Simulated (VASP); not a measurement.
These are PBE GGA, VASP's PBE PAW potentials (set 64) (plane waves; VASP) values and carry that method's errors.

A VASP calculation is set up with these files.

INCAR:
```
ALGO=Fast
EDIFF=1E-5
EDIFFG=-0.03
ENCUT=400
GGA=PE
IBRION=2
ISIF=2
ISMEAR=0
ISPIN=2
ISYM=0
LASPH=.True.
LCHARG=.False.
LMAXMIX=4
LORBIT=10
LREAL=Auto
LWAVE=.True.
MAGMOM=71*0.0423
NELECT=643.0
NELM=100
NELMIN=4
NSW=60
NUPDOWN=3
PREC=Normal
SIGMA=0.05
SYSTEM=Zn36O35
```

File KPOINTS:
```
kpoints
0
G
  1 1 1
```

**POSCAR**
```
Zn36O35
1
    4.9323206973    -8.5430314063     0.0000000000
    4.9323206973     8.5430314063     0.0000000000
    0.0000000000     0.0000000000    10.5847754337
Zn O
36 35
Direct
  0.2222220000   0.1111110000   0.2500000000
  0.1111110000   0.2222220000   0.0000000000
  0.2222220000   0.1111110000   0.7500000000
  0.1111110000   0.2222220000   0.5000000000
  0.2222220000   0.4444440000   0.2500000000
  0.1111110000   0.5555560000   0.0000000000
  0.2222220000   0.4444440000   0.7500000000
  0.1111110000   0.5555560000   0.5000000000
  0.2222220000   0.7777780000   0.2500000000
  0.1111110000   0.8888890000   0.0000000000
  0.2222220000   0.7777780000   0.7500000000
  0.1111110000   0.8888890000   0.5000000000
  0.5555560000   0.1111110000   0.2500000000
  0.4444440000   0.2222220000   0.0000000000
  0.5555560000   0.1111110000   0.7500000000
  0.4422210000   0.2200640000   0.4968840000
  0.5546040000   0.4385200000   0.2463620000
  0.4444440000   0.5555560000   0.0000000000
  0.5555560000   0.4444440000   0.7500000000
  0.4396450000   0.5502230000   0.5034520000
  0.5555560000   0.7777780000   0.2500000000
  0.4444440000   0.8888890000   0.0000000000
  0.5555560000   0.7777780000   0.7500000000
  0.4444440000   0.8888890000   0.5000000000
  0.8888890000   0.1111110000   0.2500000000
  0.7777780000   0.2222220000   0.0000000000
  0.8888890000   0.1111110000   0.7500000000
  0.7777780000   0.2222220000   0.5000000000
  0.8888890000   0.4444440000   0.2500000000
  0.7777780000   0.5555560000   0.0000000000
  0.8888890000   0.4444440000   0.7500000000
  0.7760680000   0.5537430000   0.5038050000
  0.8888890000   0.7777780000   0.2500000000
  0.7777780000   0.8888890000   0.0000000000
  0.8888890000   0.7777780000   0.7500000000
  0.7777780000   0.8888890000   0.5000000000
  0.2222220000   0.1111110000   0.4410000000
  0.1111110000   0.2222220000   0.1910000000
  0.2222220000   0.1111110000   0.9410000000
  0.1111110000   0.2222220000   0.6910000000
  0.2222220000   0.4444440000   0.4410000000
  0.1111110000   0.5555560000   0.1910000000
  0.2222220000   0.4444440000   0.9410000000
  0.1111110000   0.5555560000   0.6910000000
  0.2222220000   0.7777780000   0.4410000000
  0.1111110000   0.8888890000   0.1910000000
  0.2222220000   0.7777780000   0.9410000000
  0.1111110000   0.8888890000   0.6910000000
  0.5555560000   0.1111110000   0.4410000000
  0.4444440000   0.2222220000   0.1910000000
  0.5555560000   0.1111110000   0.9410000000
  0.4444440000   0.2222220000   0.6910000000
  0.4444440000   0.5555560000   0.1910000000
  0.5555560000   0.4444440000   0.9410000000
  0.4444440000   0.5555560000   0.6910000000
  0.5555560000   0.7777780000   0.4410000000
  0.4444440000   0.8888890000   0.1910000000
  0.5555560000   0.7777780000   0.9410000000
  0.4444440000   0.8888890000   0.6910000000
  0.8888890000   0.1111110000   0.4410000000
  0.7777780000   0.2222220000   0.1910000000
  0.8888890000   0.1111110000   0.9410000000
  0.7777780000   0.2222220000   0.6910000000
  0.8888890000   0.4444440000   0.4410000000
  0.7777780000   0.5555560000   0.1910000000
  0.8888890000   0.4444440000   0.9410000000
  0.7777780000   0.5555560000   0.6910000000
  0.8888890000   0.7777780000   0.4410000000
  0.7777780000   0.8888890000   0.1910000000
  0.8888890000   0.7777780000   0.9410000000
  0.7777780000   0.8888890000   0.6910000000
```

POTCAR, in this order: Zn O (PBE.64 set). Program: vasp_gam.

Output of the run:

OSZICAR:
```
...
RMM:   9    -0.307020737379E+03    0.71563E-01   -0.16033E+00  1554   0.319E+00    0.234E+00
RMM:  10    -0.307002182661E+03    0.18555E-01   -0.54297E-01  1576   0.101E+00    0.107E+00
RMM:  11    -0.307012708356E+03   -0.10526E-01   -0.11672E-01  1606   0.503E-01    0.339E-01
RMM:  12    -0.307016413759E+03   -0.37054E-02   -0.21540E-02  1627   0.215E-01    0.280E-01
RMM:  13    -0.307017566577E+03   -0.11528E-02   -0.47247E-03  1579   0.131E-01    0.513E-02
RMM:  14    -0.307017800189E+03   -0.23361E-03   -0.17827E-03  1622   0.573E-02    0.305E-02
RMM:  15    -0.307017817571E+03   -0.17382E-04   -0.23941E-04  1411   0.225E-02    0.170E-02
RMM:  16    -0.307017838371E+03   -0.20800E-04   -0.79157E-05  1128   0.146E-02    0.106E-02
RMM:  17    -0.307017842384E+03   -0.40126E-05   -0.18254E-05   980   0.662E-03
   1 F= -.30701784E+03 E0= -.30701151E+03  d E =-.307018E+03  mag=     3.0000
       N       E                     dE             d eps       ncg     rms          rms(c)
DAV:   1    -0.307030082763E+03   -0.12244E-01   -0.38104E+01  1724   0.116E+01    0.122E+00
RMM:   2    -0.307114604965E+03   -0.84522E-01   -0.90733E-01  1552   0.194E+00    0.903E-01
RMM:   3    -0.307119280257E+03   -0.46753E-02   -0.10328E-01  1554   0.681E-01    0.453E-01
RMM:   4    -0.307118855531E+03    0.42473E-03   -0.13133E-02  1624   0.260E-01    0.329E-01
RMM:   5    -0.307118485312E+03    0.37022E-03   -0.31513E-03  1554   0.121E-01    0.117E-01
RMM:   6    -0.307118572845E+03   -0.87533E-04   -0.96831E-04  1561   0.551E-02    0.637E-02
RMM:   7    -0.307118549141E+03    0.23705E-04   -0.23525E-04  1549   0.284E-02    0.231E-02
RMM:   8    -0.307118554881E+03   -0.57399E-05   -0.69289E-05  1255   0.130E-02
   2 F= -.30711855E+03 E0= -.30711719E+03  d E =-.100712E+00  mag=     3.0000
       N       E                     dE             d eps       ncg     rms          rms(c)
DAV:   1    -0.307115038880E+03    0.35103E-02   -0.61611E+00  1688   0.466E+00    0.486E-01
RMM:   2    -0.307128326453E+03   -0.13288E-01   -0.14456E-01  1552   0.775E-01    0.369E-01
RMM:   3    -0.307128954915E+03   -0.62846E-03   -0.16179E-02  1554   0.269E-01    0.185E-01
RMM:   4    -0.307128832459E+03    0.12246E-03   -0.19544E-03  1616   0.970E-02    0.134E-01
RMM:   5    -0.307128761278E+03    0.71180E-04   -0.51399E-04  1553   0.462E-02    0.408E-02
RMM:   6    -0.307128772807E+03   -0.11529E-04   -0.13125E-04  1424   0.213E-02    0.251E-02
RMM:   7    -0.307128768566E+03    0.42408E-05   -0.34673E-05  1052   0.104E-02
   3 F= -.30712877E+03 E0= -.30712820E+03  d E =-.110926E+00  mag=     3.0000
       N       E                     dE             d eps       ncg     rms          rms(c)
DAV:   1    -0.307129387544E+03   -0.61474E-03   -0.38093E+00  1624   0.369E+00    0.378E-01
RMM:   2    -0.307137454319E+03   -0.80668E-02   -0.87088E-02  1552   0.619E-01    0.283E-01
RMM:   3    -0.307137946475E+03   -0.49216E-03   -0.10648E-02  1554   0.225E-01    0.138E-01
RMM:   4    -0.307137904465E+03    0.42011E-04   -0.12801E-03  1590   0.852E-02    0.112E-01
RMM:   5    -0.307137857315E+03    0.47149E-04   -0.33442E-04  1553   0.416E-02    0.443E-02
RMM:   6    -0.307137864844E+03   -0.75287E-05   -0.10403E-04  1417   0.174E-02    0.246E-02
RMM:   7    -0.307137861652E+03    0.31917E-05   -0.18653E-05   984   0.810E-03
   4 F= -.30713786E+03 E0= -.30713747E+03  d E =-.909309E-02  mag=     3.0000
       N       E                     dE             d eps       ncg     rms          rms(c)
DAV:   1    -0.307136790806E+03    0.10740E-02   -0.11056E+00  1680   0.199E+00    0.201E-01
RMM:   2    -0.307139167073E+03   -0.23763E-02   -0.25576E-02  1552   0.336E-01    0.152E-01
RMM:   3    -0.307139310833E+03   -0.14376E-03   -0.31292E-03  1554   0.122E-01    0.761E-02
RMM:   4    -0.307139296777E+03    0.14056E-04   -0.38120E-04  1583   0.467E-02    0.615E-02
RMM:   5    -0.307139282384E+03    0.14393E-04   -0.10152E-04  1417   0.229E-02    0.248E-02
RMM:   6    -0.307139284893E+03   -0.25090E-05   -0.31886E-05  1064   0.956E-03
   5 F= -.30713928E+03 E0= -.30713897E+03  d E =-.105163E-01  mag=     3.0000
       N       E                     dE             d eps       ncg     rms          rms(c)
DAV:   1    -0.307140477654E+03   -0.11953E-02   -0.12188E+00  1632   0.203E+00    0.149E-01
RMM:   2    -0.307142114435E+03   -0.16368E-02   -0.17750E-02  1552   0.274E-01    0.887E-02
RMM:   3    -0.307142214041E+03   -0.99605E-04   -0.22609E-03  1553   0.102E-01    0.514E-02
RMM:   4    -0.307142207759E+03    0.62820E-05   -0.27249E-04  1522   0.391E-02    0.402E-02
RMM:   5    -0.307142196037E+03    0.11722E-04   -0.70104E-05  1345   0.184E-02    0.133E-02
RMM:   6    -0.307142197665E+03   -0.16281E-05   -0.21547E-05  1000   0.801E-03
   6 F= -.30714220E+03 E0= -.30714196E+03  d E =-.291277E-02  mag=     3.0000
       N       E                     dE             d eps       ncg     rms          rms(c)
DAV:   1    -0.307136094153E+03    0.61019E-02   -0.60047E+00  1576   0.450E+00    0.334E-01
RMM:   2    -0.307144174479E+03   -0.80803E-02   -0.87696E-02  1552   0.608E-01    0.197E-01
RMM:   3    -0.307144666632E+03   -0.49215E-03   -0.11181E-02  1554   0.228E-01    0.115E-01
RMM:   4    -0.307144638268E+03    0.28364E-04   -0.13527E-03  1563   0.874E-02    0.887E-02
RMM:   5    -0.307144578669E+03    0.59599E-04   -0.34676E-04  1529   0.409E-02    0.293E-02
RMM:   6    -0.307144585645E+03   -0.69763E-05   -0.10857E-04  1402   0.182E-02    0.182E-02
RMM:   7    -0.307144583877E+03    0.17686E-05   -0.15636E-05   965   0.723E-03
   7 F= -.30714458E+03 E0= -.30714447E+03  d E =-.529898E-02  mag=     3.0000
       N       E                     dE             d eps       ncg     rms          rms(c)
DAV:   1    -0.307145438905E+03   -0.85326E-03   -0.10526E+00  1648   0.186E+00    0.114E-01
RMM:   2    -0.307146432380E+03   -0.99347E-03   -0.10610E-02  1552   0.222E-01    0.801E-02
RMM:   3    -0.307146498713E+03   -0.66333E-04   -0.13765E-03  1553   0.817E-02    0.445E-02
RMM:   4    -0.307146494606E+03    0.41072E-05   -0.17302E-04  1497   0.317E-02    0.367E-02
RMM:   5    -0.307146488181E+03    0.64244E-05   -0.51011E-05  1246   0.150E-02
   8 F= -.30714649E+03 E0= -.30714641E+03  d E =-.190430E-02  mag=     3.0000
       N       E                     dE             d eps       ncg     rms          rms(c)
DAV:   1    -0.307140617782E+03    0.58768E-02   -0.78224E+00  1592   0.508E+00    0.318E-01
RMM:   2    -0.307147869047E+03   -0.72513E-02   -0.77445E-02  1552   0.597E-01    0.216E-01
RMM:   3    -0.307148350373E+03   -0.48133E-03   -0.10025E-02  1554   0.221E-01    0.117E-01
RMM:   4    -0.307148329381E+03    0.20991E-04   -0.12633E-03  1557   0.867E-02    0.953E-02
RMM:   5    -0.307148284718E+03    0.44663E-04   -0.35036E-04  1534   0.398E-02    0.268E-02
RMM:   6    -0.307148292001E+03   -0.72831E-05   -0.79107E-05  1354   0.160E-02
   9 F= -.30714829E+03 E0= -.30714827E+03  d E =-.370812E-02  mag=     3.0000
       N       E                     dE             d eps       ncg     rms          rms(c)
DAV:   1    -0.307148194616E+03    0.90102E-04   -0.18356E-01  1728   0.777E-01    0.438E-02
RMM:   2    -0.307148352513E+03   -0.15790E-03   -0.17137E-03  1552   0.887E-02    0.299E-02
RMM:   3    -0.307148360589E+03   -0.80751E-05   -0.21322E-04  1488   0.319E-02    0.176E-02
RMM:   4    -0.307148358857E+03    0.17312E-05   -0.25778E-05   997   0.122E-02
  10 F= -.30714836E+03 E0= -.30714833E+03  d E =-.377498E-02  mag=     3.0000
       N       E                     dE             d eps       ncg     rms          rms(c)
DAV:   1    -0.307148631921E+03   -0.27133E-03   -0.33681E-01  1624   0.110E+00    0.912E-02
RMM:   2    -0.307149105742E+03   -0.47382E-03   -0.51449E-03  1552   0.152E-01    0.681E-02
RMM:   3    -0.307149135705E+03   -0.29964E-04   -0.63733E-04  1553   0.546E-02    0.350E-02
RMM:   4    -0.307149131861E+03    0.38441E-05   -0.69936E-05  1422   0.201E-02
  11 F= -.30714913E+03 E0= -.30714911E+03  d E =-.773004E-03  mag=     3.0000
```

File OUTCAR:
```
------------------------ aborting loop because EDIFF is reached ----------------------------------------
  FORCE on cell =-STRESS in cart. coord.  units (eV):
  Direction    XX          YY          ZZ          XY          YZ          ZX
  --------------------------------------------------------------------------------------
  Total       -9.3659001     -8.8573059     -8.9698626     -0.0017283      0.0568440      0.0468811
  in kB      -16.8222913    -15.9087946    -16.1109601     -0.0031043      0.1020987      0.0842042
  external PRESSURE =     -16.2806820 kB  Pullay stress =       0.0000000 kB
  volume of cell :      892.02
      direct lattice vectors                 reciprocal lattice vectors
     4.932320697 -8.543031406  0.000000000     0.101372159 -0.058527234  0.000000000
     4.932320697  8.543031406  0.000000000     0.101372159  0.058527234  0.000000000
     0.000000000  0.000000000 10.584775434     0.000000000  0.000000000  0.094475316
  FREE ENERGIE OF THE ION-ELECTRON SYSTEM (eV)
  ---------------------------------------------------
  free  energy   TOTEN  =      -307.1491318613 eV

  energy  without entropy=     -307.1490827015  energy(sigma->0) =     -307.14910728

 total charge

# of ion       s       p       d       tot
------------------------------------------
    1        0.455   0.458   9.892  10.804
    2        0.451   0.456   9.892  10.799
    3        0.455   0.456   9.890  10.801
    4        0.448   0.454   9.891  10.793
    5        0.454   0.458   9.892  10.804
    6        0.450   0.455   9.891  10.797
    7        0.455   0.456   9.890  10.801
    8        0.448   0.451   9.887  10.786
    9        0.453   0.456   9.892  10.801
   10        0.450   0.455   9.891  10.797
   11        0.451   0.451   9.889  10.792
   12        0.448   0.451   9.887  10.786
   13        0.455   0.458   9.892  10.804
   14        0.450   0.454   9.889  10.793
   15        0.455   0.456   9.890  10.801
   16        0.477   0.418   9.851  10.746
   17        0.519   0.397   9.837  10.752
   18        0.450   0.454   9.889  10.793
   19        0.456   0.450   9.886  10.791
   20        0.478   0.419   9.851  10.749
   21        0.455   0.459   9.892  10.806
   22        0.450   0.455   9.891  10.797
   23        0.455   0.456   9.890  10.801
   24        0.448   0.451   9.887  10.787
   25        0.456   0.461   9.893  10.811
   26        0.451   0.456   9.892  10.799
   27        0.455   0.458   9.892  10.805
   28        0.448   0.454   9.892  10.794
   29        0.455   0.458   9.892  10.804
   30        0.450   0.454   9.889  10.793
   31        0.455   0.456   9.890  10.801
   32        0.478   0.418   9.851  10.747
   33        0.455   0.459   9.892  10.805
   34        0.451   0.457   9.892  10.800
   35        0.455   0.456   9.890  10.801
   36        0.448   0.454   9.892  10.795
   37        1.577   3.451   0.000   5.029
   38        1.579   3.459   0.000   5.038
   39        1.576   3.462   0.000   5.037
   40        1.579   3.457   0.000   5.037
   41        1.577   3.451   0.000   5.029
   42        1.579   3.458   0.000   5.036
   43        1.576   3.462   0.000   5.037
   44        1.579   3.455   0.000   5.034
   45        1.576   3.459   0.000   5.035
   46        1.579   3.457   0.000   5.036
   47        1.577   3.458   0.000   5.035
   48        1.579   3.455   0.000   5.034
   49        1.577   3.452   0.000   5.029
   50        1.586   3.446   0.000   5.032
   51        1.576   3.462   0.000   5.037
   52        1.585   3.448   0.000   5.033
   53        1.585   3.447   0.000   5.032
   54        1.576   3.459   0.000   5.035
   55        1.585   3.449   0.000   5.034
   56        1.577   3.452   0.000   5.029
   57        1.579   3.458   0.000   5.036
   58        1.576   3.462   0.000   5.038
   59        1.579   3.455   0.000   5.034
   60        1.576   3.460   0.000   5.035
   61        1.579   3.459   0.000   5.038
   62        1.576   3.461   0.000   5.038
   63        1.579   3.458   0.000   5.037
   64        1.577   3.451   0.000   5.029
   65        1.585   3.446   0.000   5.032
   66        1.576   3.462   0.000   5.037
   67        1.585   3.448   0.000   5.033
   68        1.577   3.452   0.000   5.029
   69        1.579   3.460   0.000   5.039
   70        1.576   3.462   0.000   5.038
   71        1.579   3.458   0.000   5.037
--------------------------------------------------
tot         71.680 137.178 355.886 564.743

 magnetization (x)

# of ion       s       p       d       tot
------------------------------------------
    1        0.016   0.002  -0.000   0.018
    2        0.011   0.000  -0.001   0.011
    3        0.017   0.003  -0.000   0.019
    4        0.008  -0.000  -0.000   0.008
    5        0.016   0.002  -0.000   0.017
    6        0.011   0.000  -0.001   0.010
    7        0.017   0.003  -0.000   0.020
    8        0.010   0.002  -0.000   0.012
    9        0.015   0.001  -0.001   0.016
   10        0.011   0.000  -0.001   0.010
...
```
(Selected blocks of OUTCAR.)

CONTCAR:
```
Zn36O35
   1.00000000000000
     4.9323206972999998   -8.5430314063000008    0.0000000000000000
     4.9323206972999998    8.5430314063000008    0.0000000000000000
     0.0000000000000000    0.0000000000000000   10.5847754337000008
  Zn              O
    36    35
Direct
     0.2218957838995277    0.1112388823202810    0.2488680633473402
     0.1107534371877110    0.2218698071884303    0.0011467871021056
     0.2208187585160390    0.1106166030587942    0.7511038719644688
     0.1101220339612905    0.2216893151551214    0.5017504813913273
     0.2221970943676675    0.4437150078526667    0.2491336445149359
     0.1112065981531765    0.5557739369214633    0.0017855699052559
     0.2203705546656850    0.4433690398528564    0.7521176785146716
     0.1110648175651468    0.5556150994233945    0.5010727642890452
     0.2222414829733402    0.7777331822946399    0.2496870860031021
     0.1111751737491243    0.8888259045054956    0.0014818774929328
     0.2222285884258758    0.7777639218409702    0.7510071813118976
     0.1109360426998065    0.8884862016569891    0.5009892104209335
     0.5559164295013878    0.1110251011573191    0.2488100655250921
     0.4442552694392411    0.2218435017755883    0.9988263784202800
     0.5564254547989448    0.1106549429226100    0.7511475567132850
     0.4416341478754071    0.2163928941315565    0.5033820508225337
     0.5552672545719469    0.4432927701385943    0.2462558117110951
     0.4446569325797499    0.5553360565453535    0.9995663311015589
     0.5553718402044080    0.4442911655338543    0.7478851676057316
     0.4413879911854616    0.5585433863414204    0.5047611660043625
     0.5559736188313954    0.7770480296308232    0.2490884432420861
     0.4443165030018713    0.8888135873977486    0.0015772443028868
     0.5563967737047034    0.7791215725026068    0.7519530764222269
     0.4438823644937783    0.8883482657036196    0.5010528291695170
     0.8887034752841425    0.1108964288504057    0.2502683376544219
     0.7777653174610291    0.2219422136344443    0.0012696749843798
     0.8886962069932128    0.1109061509746525    0.7516196610734620
     0.7778935171834388    0.2216984808717817    0.5018205047604024
     0.8883468490111909    0.4438273394970947    0.2490417688439386
     0.7775302673143194    0.5554183369785199    0.9992259365233858
     0.8894279149529281    0.4434631988407872    0.7518904668911055
     0.7834761140904972    0.5583722192670093    0.5044453755165729
     0.8879780691864910    0.7773556943804317    0.2489558976848267
     0.7778449302355024    0.8891078754905657    0.0015191479011130
     0.8893607141594694    0.7792246103133713    0.7517778976392117
     0.7777112107099314    0.8890743416860606    0.5019606400158628
     0.2236665061529272    0.1124311159496068    0.4397974957573062
     0.1103487037318288    0.2217489857483562    0.1905981817114070
     0.2216007077132596    0.1106871083002210    0.9399927207492473
     0.1104690644235157    0.2219831611333694    0.6901009829762403
     0.2239566349621394    0.4445139505401050    0.4400298509317480
     0.1109175559685745    0.5550283803493474    0.1914027924095821
     0.2218208482353498    0.4442491011357023    0.9409256161139246
     0.1109112291890033    0.5553566347369385    0.6895477213300174
     0.2219910068198457    0.7775594580236270    0.4399317396407518
     0.1104717747362418    0.8886076059663991    0.1911347511810536
     0.2222434951718174    0.7777552563464072    0.9404858631482489
     0.1108808833792536    0.8888469273627464    0.6894168842057001
     0.5552681932297320    0.1120921518894667    0.4397144069399381
     0.4434778639655549    0.2202133908862688    0.1895083844280635
     0.5557538949240813    0.1106556923696424    0.9400208946131534
     0.4436050872766787    0.2206288958591406    0.6896805223012243
     0.4439889401581280    0.5553979732249079    0.1901996945982371
     0.5554359632164727    0.4441368426341214    0.9385158183150867
     0.4432901035559367    0.5561901734208321    0.6908438736606681
     0.5551420864061591    0.7757919211073174    0.4398313870916954
     0.4448481548483652    0.8884340175506054    0.1911972362050777
     0.5557395805164254    0.7780376874076084    0.9407486757642266
     0.4446455936433423    0.8888769200683346    0.6894543064175551
     0.8884730565875079    0.1106372154943222    0.4402106459843114
     0.7779615295264293    0.2218197776890916    0.1906382086773296
     0.8887532044421410    0.1109346605078493    0.9405821961643457
     0.7780565324899269    0.2220527844699141    0.6901006363850337
     0.8870858735168600    0.4443715127839624    0.4399246116493092
     0.7785015285886075    0.5557267134774223    0.1899362911500930
     0.8891863246406335    0.4442190600372228    0.9407207775355754
     0.7793288704966337    0.5562725842279357    0.6906642082111893
     0.8870116477540331    0.7757922854911253    0.4397805782683934
     0.7778620224056167    0.8892371024407983    0.1908141790839024
     0.8890281477204650    0.7781873233993407    0.9406085390601122
     0.7778078566716782    0.8891585613326165    0.6901966805529857
```

At this cut-off the stress carries a Pulay error, which pulls relaxed volumes low. The cell is charged, with a uniform compensating background. The supercell is sampled at Γ alone, which is coarse: total energies, pressure and levels can be off, energies of defects by several tenths of an eV.

The cell is a supercell with a defect, built from ZnO (wurtzite): vac_O, charge -1. NUPDOWN=3 holds it in a high-spin state with three unpaired electrons. This is an excited state, not the ground state of this charge: the highest filled spin-up level (3.69 eV) lies above the lowest empty spin-down level (1.08 eV). The energy and the relaxed geometry belong to that state.
